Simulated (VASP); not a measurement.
Consider the following.

```xyz
1
Lattice="0.0000 2.5423 2.4744 2.4551 0.0000 2.4744 2.4551 2.5423 0.0000" Properties=species:S:1:pos:R:3 pbc="T T T"
Pb     0.0000     0.0000     0.0000
```

All values below come from PBE GGA, VASP's PBE PAW potentials (set 64) (plane waves; VASP). Settings: 400 eV cut-off, 11×11×11 Γ-centred mesh, first-order Methfessel-Paxton smearing of 0.10 eV, potentials Pb_d.

Unless said otherwise, spin-orbit coupling is left out, though it shifts the bands of the heavy elements here.

Question: Predict the energy per atom (σ→0), pressure, band gap (on the k-mesh) with the smallest direct gap where there is one.

Answer: 
| Item | Result |
|---|---|
| band gap (on the k-mesh) | none (metal, semimetal or under 0.01 eV) |
| energy per atom (σ→0) | -3.560 eV/atom |
| pressure | 1.17 GPa |

The absolute energy has meaning only against runs of the same code, potentials and settings.

The compound is Pb in the fcc structure. The cell was not relaxed at this level, and the lattice is strained from cubic to orthorhombic.
